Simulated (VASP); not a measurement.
Level of theory: PBE GGA, VASP's PBE PAW potentials (set 64) (plane waves; VASP).

VASP input:

### POSCAR
```
Ga32As31Si
1
   11.5222104212    -0.0000000000    -0.0000000000
   -0.0000000000    11.5222104212     0.0000000000
    0.0000000000     0.0000000000    11.5222104212
Ga As Si
32 31 1
Direct
  0.5000000000   0.0000000000   0.0000000000
  0.7500000000   0.2500000000   0.0000000000
  0.7500000000   0.0000000000   0.2500000000
  0.0000000000   0.0000000000   0.0000000000
  0.2500000000   0.2500000000   0.0000000000
  0.5000000000   0.5000000000   0.0000000000
  0.7500000000   0.7500000000   0.0000000000
  0.2500000000   0.0000000000   0.2500000000
  0.4978500000   0.2461890000   0.2537800000
  0.7490360000   0.4989270000   0.2513410000
  0.5000000000   0.0000000000   0.5000000000
  0.7523860000   0.2483360000   0.5042320000
  0.7500000000   0.0000000000   0.7500000000
  0.0000000000   0.5000000000   0.0000000000
  0.2500000000   0.7500000000   0.0000000000
  0.0000000000   0.2500000000   0.2500000000
  0.2500000000   0.5000000000   0.2500000000
  0.5000000000   0.7500000000   0.2500000000
  0.0000000000   0.0000000000   0.5000000000
  0.2500000000   0.2500000000   0.5000000000
  0.4995300000   0.4975620000   0.5034130000
  0.7500000000   0.7500000000   0.5000000000
  0.2500000000   0.0000000000   0.7500000000
  0.5000000000   0.2500000000   0.7500000000
  0.7500000000   0.5000000000   0.7500000000
  0.0000000000   0.7500000000   0.2500000000
  0.0000000000   0.5000000000   0.5000000000
  0.2500000000   0.7500000000   0.5000000000
  0.0000000000   0.2500000000   0.7500000000
  0.2500000000   0.5000000000   0.7500000000
  0.5000000000   0.7500000000   0.7500000000
  0.0000000000   0.7500000000   0.7500000000
  0.6250000000   0.1250000000   0.1250000000
  0.8750000000   0.3750000000   0.1250000000
  0.8750000000   0.1250000000   0.3750000000
  0.1250000000   0.1250000000   0.1250000000
  0.3750000000   0.3750000000   0.1250000000
  0.6250000000   0.6250000000   0.1250000000
  0.8750000000   0.8750000000   0.1250000000
  0.3750000000   0.1250000000   0.3750000000
  0.8750000000   0.6250000000   0.3750000000
  0.6250000000   0.1250000000   0.6250000000
  0.8750000000   0.3750000000   0.6250000000
  0.8750000000   0.1250000000   0.8750000000
  0.1250000000   0.6250000000   0.1250000000
  0.3750000000   0.8750000000   0.1250000000
  0.1250000000   0.3750000000   0.3750000000
  0.3750000000   0.6250000000   0.3750000000
  0.6250000000   0.8750000000   0.3750000000
  0.1250000000   0.1250000000   0.6250000000
  0.3750000000   0.3750000000   0.6250000000
  0.6250000000   0.6250000000   0.6250000000
  0.8750000000   0.8750000000   0.6250000000
  0.3750000000   0.1250000000   0.8750000000
  0.6250000000   0.3750000000   0.8750000000
  0.8750000000   0.6250000000   0.8750000000
  0.1250000000   0.8750000000   0.3750000000
  0.1250000000   0.6250000000   0.6250000000
  0.3750000000   0.8750000000   0.6250000000
  0.1250000000   0.3750000000   0.8750000000
  0.3750000000   0.6250000000   0.8750000000
  0.6250000000   0.8750000000   0.8750000000
  0.1250000000   0.8750000000   0.8750000000
  0.6254130000   0.3791350000   0.3785160000
```

### KPOINTS
```
Automatic mesh
0
G
  1 1 1
0 0 0
```

INCAR:
```
ALGO  =  Fast
EDIFF  =  1E-5
EDIFFG  =  -0.03
ENCUT  =  400
GGA  =  PE
IBRION  =  2
ISIF  =  2
ISMEAR  =  0
ISYM  =  0
LASPH  =  .True.
LCHARG  =  .False.
LMAXMIX  =  4
LREAL  =  Auto
LWAVE  =  .True.
NELECT  =  254.0
NELM  =  100
NELMIN  =  4
NSW  =  60
PREC  =  Normal
SIGMA  =  0.05
SYSTEM  =  Ga32As31Si
```

POTCAR, in this order: Ga As Si (PBE.64 set). Program: vasp_gam.

Output

### OSZICAR
```
...
DAV:   3    -0.259912301145E+03   -0.18221E+03   -0.17831E+03   384   0.708E+01
DAV:   4    -0.265890459376E+03   -0.59782E+01   -0.59261E+01   368   0.134E+01
DAV:   5    -0.266052819330E+03   -0.16236E+00   -0.16178E+00   384   0.211E+00    0.205E+01
RMM:   6    -0.261588705437E+03    0.44641E+01   -0.65623E+00   320   0.356E+00    0.120E+01
RMM:   7    -0.260886159751E+03    0.70255E+00   -0.10088E+01   321   0.429E+00    0.277E+00
RMM:   8    -0.260827561565E+03    0.58598E-01   -0.18046E+00   320   0.231E+00    0.114E+00
RMM:   9    -0.260762389222E+03    0.65172E-01   -0.14405E-01   322   0.704E-01    0.410E-01
RMM:  10    -0.260766703944E+03   -0.43147E-02   -0.49639E-02   323   0.326E-01    0.184E-01
RMM:  11    -0.260769658636E+03   -0.29547E-02   -0.10653E-02   321   0.192E-01    0.138E-01
RMM:  12    -0.260768956881E+03    0.70175E-03   -0.46158E-03   325   0.974E-02    0.276E-02
RMM:  13    -0.260769064681E+03   -0.10780E-03   -0.92106E-04   345   0.506E-02    0.275E-02
RMM:  14    -0.260769027475E+03    0.37207E-04   -0.15042E-04   331   0.212E-02    0.834E-03
RMM:  15    -0.260769025653E+03    0.18214E-05   -0.72729E-05   286   0.123E-02
   1 F= -.26076903E+03 E0= -.26073460E+03  d E =-.260769E+03
       N       E                     dE             d eps       ncg     rms          rms(c)
DAV:   1    -0.260887854822E+03   -0.11883E+00   -0.17862E+00   368   0.232E+00    0.576E-01
RMM:   2    -0.260896599971E+03   -0.87451E-02   -0.11828E-01   320   0.596E-01    0.203E-01
RMM:   3    -0.260897796905E+03   -0.11969E-02   -0.17587E-02   332   0.232E-01    0.938E-02
RMM:   4    -0.260897985817E+03   -0.18891E-03   -0.31016E-03   336   0.922E-02    0.467E-02
RMM:   5    -0.260898040139E+03   -0.54322E-04   -0.63181E-04   335   0.428E-02    0.183E-02
RMM:   6    -0.260898049395E+03   -0.92567E-05   -0.11386E-04   299   0.187E-02    0.787E-03
RMM:   7    -0.260898052202E+03   -0.28066E-05   -0.24588E-05   216   0.884E-03
   2 F= -.26089805E+03 E0= -.26086414E+03  d E =-.129027E+00
       N       E                     dE             d eps       ncg     rms          rms(c)
DAV:   1    -0.260924051489E+03   -0.26002E-01   -0.99013E-01   344   0.172E+00    0.436E-01
RMM:   2    -0.260928954708E+03   -0.49032E-02   -0.65178E-02   320   0.443E-01    0.156E-01
RMM:   3    -0.260929558305E+03   -0.60360E-03   -0.94482E-03   328   0.173E-01    0.701E-02
RMM:   4    -0.260929671711E+03   -0.11341E-03   -0.17808E-03   337   0.696E-02    0.356E-02
RMM:   5    -0.260929698390E+03   -0.26679E-04   -0.30702E-04   330   0.309E-02    0.125E-02
RMM:   6    -0.260929703807E+03   -0.54172E-05   -0.54840E-05   261   0.137E-02
   3 F= -.26092970E+03 E0= -.26089622E+03  d E =-.160678E+00
       N       E                     dE             d eps       ncg     rms          rms(c)
DAV:   1    -0.260929836550E+03   -0.13816E-03   -0.60139E-03   368   0.134E-01    0.346E-02
RMM:   2    -0.260929868887E+03   -0.32337E-04   -0.42124E-04   320   0.357E-02    0.124E-02
RMM:   3    -0.260929873443E+03   -0.45564E-05   -0.65639E-05   254   0.144E-02    0.567E-03
RMM:   4    -0.260929874139E+03   -0.69638E-06   -0.11381E-05   195   0.575E-03
   4 F= -.26092987E+03 E0= -.26089643E+03  d E =-.160848E+00
       N       E                     dE             d eps       ncg     rms          rms(c)
DAV:   1    -0.260948593677E+03   -0.18720E-01   -0.54398E-01   336   0.133E+00    0.289E-01
RMM:   2    -0.260951142831E+03   -0.25492E-02   -0.34034E-02   320   0.331E-01    0.972E-02
RMM:   3    -0.260951547434E+03   -0.40460E-03   -0.51203E-03   323   0.133E-01    0.514E-02
RMM:   4    -0.260951586359E+03   -0.38925E-04   -0.86874E-04   329   0.537E-02    0.247E-02
RMM:   5    -0.260951601290E+03   -0.14931E-04   -0.20350E-04   332   0.257E-02    0.930E-03
RMM:   6    -0.260951604642E+03   -0.33525E-05   -0.39114E-05   224   0.112E-02
   5 F= -.26095160E+03 E0= -.26091732E+03  d E =-.217305E-01
       N       E                     dE             d eps       ncg     rms          rms(c)
DAV:   1    -0.260954073574E+03   -0.24723E-02   -0.27824E-01   360   0.953E-01    0.209E-01
RMM:   2    -0.260955402337E+03   -0.13288E-02   -0.17634E-02   320   0.238E-01    0.706E-02
RMM:   3    -0.260955614543E+03   -0.21221E-03   -0.26787E-03   323   0.959E-02    0.370E-02
RMM:   4    -0.260955635297E+03   -0.20755E-04   -0.45720E-04   329   0.388E-02    0.178E-02
RMM:   5    -0.260955643266E+03   -0.79687E-05   -0.10869E-04   299   0.187E-02    0.683E-03
RMM:   6    -0.260955644927E+03   -0.16606E-05   -0.19941E-05   205   0.809E-03
   6 F= -.26095564E+03 E0= -.26092082E+03  d E =-.257708E-01
       N       E                     dE             d eps       ncg     rms          rms(c)
DAV:   1    -0.260955672919E+03   -0.29653E-04   -0.23576E-03   376   0.878E-02    0.188E-02
RMM:   2    -0.260955683422E+03   -0.10503E-04   -0.14201E-04   313   0.213E-02    0.657E-03
RMM:   3    -0.260955684856E+03   -0.14341E-05   -0.19810E-05   199   0.838E-03    0.342E-03
RMM:   4    -0.260955684996E+03   -0.13998E-06   -0.27810E-06   146   0.321E-03
   7 F= -.26095568E+03 E0= -.26092091E+03  d E =-.258109E-01
       N       E                     dE             d eps       ncg     rms          rms(c)
DAV:   1    -0.260959164449E+03   -0.34796E-02   -0.15816E-01   336   0.730E-01    0.146E-01
RMM:   2    -0.260960016219E+03   -0.85177E-03   -0.10829E-02   320   0.187E-01    0.484E-02
RMM:   3    -0.260960171365E+03   -0.15515E-03   -0.17305E-03   331   0.765E-02    0.284E-02
RMM:   4    -0.260960175877E+03   -0.45117E-05   -0.23776E-04   323   0.301E-02    0.120E-02
RMM:   5    -0.260960180567E+03   -0.46900E-05   -0.59770E-05   252   0.145E-02
   8 F= -.26096018E+03 E0= -.26092473E+03  d E =-.449557E-02
       N       E                     dE             d eps       ncg     rms          rms(c)
DAV:   1    -0.260960531054E+03   -0.35518E-03   -0.45059E-02   368   0.390E-01    0.790E-02
RMM:   2    -0.260960785279E+03   -0.25423E-03   -0.31755E-03   320   0.102E-01    0.265E-02
RMM:   3    -0.260960832781E+03   -0.47502E-04   -0.52085E-04   335   0.419E-02    0.160E-02
RMM:   4    -0.260960833949E+03   -0.11675E-05   -0.69340E-05   273   0.164E-02
   9 F= -.26096083E+03 E0= -.26092506E+03  d E =-.514895E-02
       N       E                     dE             d eps       ncg     rms          rms(c)
DAV:   1    -0.260961956953E+03   -0.11242E-02   -0.25123E-02   336   0.292E-01    0.758E-02
RMM:   2    -0.260962037643E+03   -0.80689E-04   -0.16962E-03   320   0.768E-02    0.284E-02
RMM:   3    -0.260962053067E+03   -0.15424E-04   -0.27678E-04   337   0.307E-02    0.127E-02
RMM:   4    -0.260962053535E+03   -0.46819E-06   -0.34645E-05   223   0.115E-02
  10 F= -.26096205E+03 E0= -.26092581E+03  d E =-.121959E-02
       N       E                     dE             d eps       ncg     rms          rms(c)
DAV:   1    -0.260962325485E+03   -0.27242E-03   -0.19992E-02   368   0.260E-01    0.675E-02
RMM:   2    -0.260962390644E+03   -0.65159E-04   -0.13652E-03   320   0.689E-02    0.252E-02
RMM:   3    -0.260962404719E+03   -0.14075E-04   -0.22902E-04   339   0.278E-02    0.116E-02
RMM:   4    -0.260962405167E+03   -0.44832E-06   -0.27862E-05   210   0.103E-02
  11 F= -.26096241E+03 E0= -.26092582E+03  d E =-.157122E-02
       N       E                     dE             d eps       ncg     rms          rms(c)
DAV:   1    -0.260962851898E+03   -0.44718E-03   -0.29795E-02   352   0.315E-01    0.728E-02
RMM:   2    -0.260962949955E+03   -0.98057E-04   -0.17244E-03   320   0.776E-02    0.259E-02
RMM:   3    -0.260962969403E+03   -0.19448E-04   -0.27783E-04   323   0.320E-02    0.117E-02
RMM:   4    -0.260962972278E+03   -0.28746E-05   -0.45715E-05   246   0.129E-02
  12 F= -.26096297E+03 E0= -.26092605E+03  d E =-.567111E-03
```

### OUTCAR
```
------------------------ aborting loop because EDIFF is reached ----------------------------------------
  FORCE on cell =-STRESS in cart. coord.  units (eV):
  Direction    XX          YY          ZZ          XY          YZ          ZX
  --------------------------------------------------------------------------------------
  Total       -6.8656363     -6.8294142     -6.8769517      1.1480626      0.2907663     -1.3118569
  in kB       -7.1909119     -7.1529737     -7.2027634      1.2024548      0.3045420     -1.3740092
  external PRESSURE =      -7.1822163 kB  Pullay stress =       0.0000000 kB
  volume of cell :     1529.70
      direct lattice vectors                 reciprocal lattice vectors
    11.522210421  0.000000000  0.000000000     0.086788903  0.000000000  0.000000000
     0.000000000 11.522210421  0.000000000     0.000000000  0.086788903  0.000000000
     0.000000000  0.000000000 11.522210421     0.000000000  0.000000000  0.086788903
  FREE ENERGIE OF THE ION-ELECTRON SYSTEM (eV)
  ---------------------------------------------------
  free  energy   TOTEN  =      -260.9629722778 eV

  energy  without entropy=     -260.8891327576  energy(sigma->0) =     -260.92605252

 reached required accuracy - stopping structural energy minimisation
```
(Selected blocks of OUTCAR.)

### CONTCAR
```
Ga32As31Si
   1.00000000000000
    11.5222104212000005    0.0000000000000000    0.0000000000000000
     0.0000000000000000   11.5222104212000005    0.0000000000000000
     0.0000000000000000    0.0000000000000000   11.5222104212000005
  Ga              As              Si
    32    31     1
Direct
     0.5004622500108798    0.0001829000726478    0.0008678822328587
     0.7498424968640270    0.2500001146377479    0.0012441912463457
     0.7500024859860076    0.0008178652571414    0.2500987139529819
     0.9999889153279885    0.9997704325922728    0.0002553981666112
     0.2506415358249874    0.2500537826086904    0.0009176400183742
     0.5001328076968361    0.4996583587668487    0.0012500986688167
     0.7496413729728617    0.7493605416879408    0.0007582493987503
     0.2501497523421589    0.9998604431916458    0.2504547408024962
     0.5040667667944670    0.2535772741315196    0.2552252022214475
     0.7458162357965326    0.4955919862500731    0.2545937319048588
     0.4999719447422123    0.0004615510712582    0.5002920439671124
     0.7465480854104940    0.2533189353383677    0.4971645695991768
     0.7498774191276542    0.9997912483149411    0.7502370385120994
     0.9996046456638052    0.4992434736921708    0.0008104296650233
     0.2500843142824813    0.7496355258709656    0.0002539160712910
     0.9990027577727915    0.2500316098948115    0.2501752172909525
     0.2511012802024663    0.4998055199778677    0.2501963299791859
     0.5001858174514383    0.7488732633111056    0.2503708130451400
     0.9997374560588628    0.9999199515172678    0.4999394785413609
     0.2506231081573270    0.2498563256457156    0.5001963911812477
     0.5035032616147473    0.4958547897933395    0.4974010035891369
     0.7499331576876309    0.7488532323774791    0.4999690523292197
     0.2501283538750879    0.9997288635945614    0.7502131888999899
     0.4999937193536814    0.2497870243108805    0.7496126286382020
     0.7500109754900937    0.5000010846836240    0.7495196162097661
     0.9997493911751129    0.7493950673283609    0.2506130954918832
     0.9992168639375953    0.4999952186975573    0.4999847042147323
     0.2504311227355921    0.7493946006116983    0.4998177507603050
     0.9999277687188661    0.2498933774839891    0.7503761533875800
     0.2499701057386214    0.4994260602964184    0.7503647820849850
     0.5004127106506573    0.7495959608480531    0.7503189167097837
     0.0000249586926020    0.7497133859274749    0.7501449946001919
     0.6242690797524854    0.1256605099678525    0.1255295486201475
     0.8744662935966480    0.3758036388214558    0.1254015929912246
     0.8746399648775040    0.1254887458383424    0.3755068203445086
     0.1249245537864887    0.1252307190712155    0.1250692207972498
     0.3755882432626267    0.3744463138165103    0.1255950120497486
     0.6255313292842907    0.6247295517691157    0.1253599229515469
     0.8749054613523061    0.8750702057217900    0.1250589160527290
     0.3749673687075882    0.1251427988725528    0.3745608816201751
     0.8746273386215160    0.6248373048517875    0.3742398022387566
     0.6255056196439631    0.1252414700165922    0.6248574991833235
     0.8749265381862052    0.3747468232139933    0.6248868125703638
     0.8747310037544860    0.1252488878876772    0.8751219436934842
     0.1249934337185788    0.6249796575095070    0.1250530088924562
     0.3750810435343205    0.8750054586646744    0.1250809070753046
     0.1249719910034188    0.3752095572491370    0.3748212147899233
     0.3754166569940912    0.6247131765361181    0.3755978604444805
     0.6250160565419424    0.8751745892171372    0.3748861309067139
     0.1248446290494422    0.1251607742919730    0.6249078378426780
     0.3748544590110501    0.3755910105017879    0.6250735069469262
     0.6243918829142725    0.6250479252600274    0.6248707884767170
     0.8748050010341197    0.8750459806692147    0.6248015347187952
     0.3750750073936554    0.1251205225182881    0.8751383888994116
     0.6249846799895972    0.3751528833764211    0.8750207937081680
     0.8749712191419222    0.6250813546539737    0.8751294745186508
     0.1249259889134218    0.8750641840745382    0.3748507221391790
     0.1250431530941275    0.6250504883296017    0.6248462385379856
     0.3750863010643211    0.8749267661797857    0.6249449594547855
     0.1249659470965025    0.3751195620734530    0.8753074302354436
     0.3750873609498347    0.6249214301350898    0.8750695049828333
     0.6249738601933891    0.8751983662363637    0.8751931523530557
     0.1249790130047134    0.8750778888971028    0.8749395967183118
     0.6248806823746041    0.3754106839924879    0.3759230118630134
```

The cell is charged, with a uniform compensating background. The supercell is sampled at Γ alone, which is coarse: total energies, pressure and levels can be off, energies of defects by several tenths of an eV.

The cell is a supercell with a defect, built from GaAs (zinc blende): Si_As, charge +1. Si on an As site is an acceptor, so this charge leaves two holes at the top of the valence band, spread by the smearing over three close levels, rather than a localised +1 state of the defect. The run is not spin-polarised, so no state with unpaired spins was tried.
